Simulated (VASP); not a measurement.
Level of theory: PBE GGA, VASP's PBE PAW potentials (set 64) (plane waves; VASP 6.6.1).

VASP input:

INCAR:
```
# general
SYSTEM   =  ZnGeP2
PREC     =  Accurate
ENCUT    =  300
LREAL    =  F
LASPH    =  T
NBANDS   =  40

# electronic loop
EDIFF    =  1E-6
NELM     =  100
ALGO     =  Normal
LMAXMIX  =  4

# smearing
ISMEAR   =  -1
SIGMA    =  0.05

# functional
GGA      =  PE

# ions
ISIF     =  2

# output
LWAVE    =  F
LCHARG   =  F
```

**POSCAR**
```
ZnGeP2
1
   -2.7274990000     2.7274990000     5.3771040000
    2.7274990000    -2.7274990000     5.3771040000
    2.7274990000     2.7274990000    -5.3771040000
Zn Ge P
2 2 4
Direct
  0.7500000000   0.2500000000   0.5000000000
  0.0000000000   0.0000000000   0.0000000000
  0.2500000000   0.7500000000   0.5000000000
  0.5000000000   0.5000000000   0.0000000000
  0.1295600000   0.6250000000   0.0045600000
  0.3750000000   0.3795600000   0.5045600000
  0.6204400000   0.1250000000   0.9954400000
  0.8750000000   0.8704400000   0.4954400000
```

### KPOINTS
```
Automatic mesh
0
Gamma
6 6 6
0 0 0
```

POTCAR, in this order: Zn Ge_d P (PBE.64 set). Program: vasp_std.

Output of the run:

File OUTCAR:
```
 ion  position               nearest neighbor table
   1  0.750  0.250  0.500-   6 2.37   8 2.37   7 2.37   5 2.37
   2  0.000  0.000  0.000-   5 2.37   7 2.37   8 2.37   6 2.37
   3  0.250  0.750  0.500-   5 2.34   6 2.34   7 2.34   8 2.34
   4  0.500  0.500  0.000-   5 2.34   6 2.34   7 2.34   8 2.34
   5  0.130  0.625  0.005-   3 2.34   4 2.34   2 2.37   1 2.37
   6  0.375  0.380  0.505-   3 2.34   4 2.34   1 2.37   2 2.37
   7  0.620  0.125  0.995-   3 2.34   4 2.34   1 2.37   2 2.37
   8  0.875  0.870  0.495-   3 2.34   4 2.34   2 2.37   1 2.37
  LATTYP: Found a body centered tetragonal cell.
 ALAT       =     5.4549980000
 C/A-ratio  =     1.9714412361
 Subroutine PRICEL returns:
 Original cell was already a primitive cell.
 Subroutine GETGRP returns: Found  8 space group operations
The static configuration has the point symmetry S_4 .
 The point group associated with its full space group is D_2d.
The dynamic configuration has the point symmetry S_4 .
 Subroutine INISYM returns: Found  8 space group operations
 Subroutine IBZKPT returns following result:
 Found     30 irreducible k-points:

 Following reciprocal coordinates:
            Coordinates               Weight
  0.000000  0.000000  0.000000      1.000000
  0.166667  0.000000  0.000000      8.000000
  0.333333 -0.000000  0.000000      8.000000
  0.500000  0.000000  0.000000      4.000000
  0.166667  0.166667  0.000000      8.000000
  0.333333  0.166667  0.000000     16.000000
  0.500000  0.166667  0.000000     16.000000
 -0.333333  0.166667 -0.000000     16.000000
 -0.166667  0.166667  0.000000      4.000000
  0.333333  0.333333  0.000000      8.000000
  0.500000  0.333333  0.000000     16.000000
 -0.333333  0.333333  0.000000      4.000000
  0.500000  0.500000  0.000000      2.000000
  0.166667  0.166667  0.166667      8.000000
  0.333333  0.166667  0.166667      8.000000
 -0.166667  0.166667  0.166667      4.000000
...
```

**OSZICAR**
```
       N       E                     dE             d eps       ncg     rms          rms(c)
DAV:   1     0.553247744746E+03    0.55325E+03   -0.25295E+04  2800   0.238E+03
DAV:   2     0.537646828447E+02   -0.49948E+03   -0.49237E+03  2416   0.666E+02
DAV:   3    -0.316956289300E+02   -0.85460E+02   -0.84734E+02  2760   0.175E+02
DAV:   4    -0.355994721980E+02   -0.39038E+01   -0.38990E+01  2856   0.447E+01
DAV:   5    -0.356859426027E+02   -0.86470E-01   -0.86456E-01  2936   0.650E+00    0.108E+01
DAV:   6    -0.345485037149E+02    0.11374E+01   -0.35745E+00  3288   0.358E+01    0.745E+00
DAV:   7    -0.345411049975E+02    0.73987E-02   -0.27624E+00  2792   0.794E+00    0.327E+00
DAV:   8    -0.345255296127E+02    0.15575E-01   -0.92817E-02  2920   0.240E+00    0.145E+00
DAV:   9    -0.345238407586E+02    0.16889E-02   -0.40427E-02  3264   0.174E+00    0.202E-01
DAV:  10    -0.345238456227E+02   -0.48642E-05   -0.38460E-03  2960   0.850E-01    0.116E-01
DAV:  11    -0.345241353112E+02   -0.28969E-03   -0.95561E-04  2928   0.260E-01    0.606E-02
DAV:  12    -0.345242014493E+02   -0.66138E-04   -0.12849E-04  2792   0.119E-01    0.194E-02
DAV:  13    -0.345242202375E+02   -0.18788E-04   -0.43342E-05  2544   0.366E-02    0.661E-03
DAV:  14    -0.345242213759E+02   -0.11384E-05   -0.69339E-06  2600   0.339E-02    0.269E-03
DAV:  15    -0.345242217390E+02   -0.36309E-06   -0.91787E-07  1808   0.742E-03
   1 F= -.34524222E+02 E0= -.34524222E+02  d E =-.178876E-06
```

OUTCAR:
```
------------------------ aborting loop because EDIFF is reached ----------------------------------------
  FORCE on cell =-STRESS in cart. coord.  units (eV):
  Direction    XX          YY          ZZ          XY          YZ          ZX
  --------------------------------------------------------------------------------------
  Total        1.4815444      1.4815444      1.4039479      0.0000000      0.0000000      0.0000000
  in kB       14.8350026     14.8350026     14.0580131      0.0000000      0.0000000      0.0000000
  external PRESSURE =      14.5760061 kB  Pullay stress =       0.0000000 kB
  volume of cell :      160.01
      direct lattice vectors                 reciprocal lattice vectors
    -2.727499000  2.727499000  5.377104000     0.000000000  0.183318124  0.092986857
     2.727499000 -2.727499000  5.377104000     0.183318124  0.000000000  0.092986857
     2.727499000  2.727499000 -5.377104000     0.183318124  0.183318124  0.000000000
  FREE ENERGIE OF THE ION-ELECTRON SYSTEM (eV)
  ---------------------------------------------------
  free  energy   TOTEN  =       -34.5242217390 eV

  energy  without entropy=      -34.5242215601  energy(sigma->0) =      -34.52422165
```
(Selected blocks of OUTCAR.)

**OUTCAR**
```
 val. band max:        4.3300409719   @ k =   0.0000   0.0000   0.0000

 cond. band min:       5.5699801973   @ k =   0.5000   0.5000   0.0000


 Fermi energy:         4.9173725469

 k-point     1 :       0.0000    0.0000    0.0000
  band No.  band energies     occupation
      1     -20.5167      2.00000
      2     -20.5149      2.00000
      3     -20.5149      2.00000
      4     -20.5111      2.00000
      5     -20.5047      2.00000
      6     -20.5047      2.00000
      7     -20.4851      2.00000
      8     -20.4815      2.00000
      9     -20.4787      2.00000
     10     -20.4751      2.00000
     11      -8.8770      2.00000
     12      -5.8567      2.00000
     13      -5.8473      2.00000
     14      -5.8473      2.00000
     15      -4.9856      2.00000
     16      -2.6666      2.00000
     17      -2.5901      2.00000
     18      -2.5535      2.00000
     19      -2.5535      2.00000
     20      -2.5027      2.00000
     21      -2.4045      2.00000
     22      -2.3985      2.00000
     23      -2.2722      2.00000
     24      -2.2602      2.00000
     25      -2.2382      2.00000
     26      -2.2382      2.00000
     27      -0.6580      2.00000
     28       0.0838      2.00000
     29       0.0838      2.00000
     30       0.3943      2.00000
     31       0.7159      2.00000
     32       1.7790      2.00000
     33       1.7790      2.00000
     34       4.2533      2.00000
     35       4.2533      2.00000
     36       4.3300      1.99998
     37       5.7101      0.00000
     38       5.7509      0.00000
     39       5.9881      0.00000
     40       7.4978      0.00000

 k-point     2 :       0.1667    0.0000    0.0000
  band No.  band energies     occupation
      1     -20.5166      2.00000
      2     -20.5153      2.00000
      3     -20.5148      2.00000
      4     -20.5109      2.00000
      5     -20.5054      2.00000
      6     -20.5045      2.00000
      7     -20.4847      2.00000
      8     -20.4818      2.00000
...
```

At this cut-off the stress carries a Pulay error, which pulls relaxed volumes low.

The structure comes from a computed database's ZnGeP2 entry; how it stands against other phases isn't given here. The cell was not relaxed at this level. The run is one of a series of settings (NBANDS = 40 against the base run), some of them coarse on purpose.
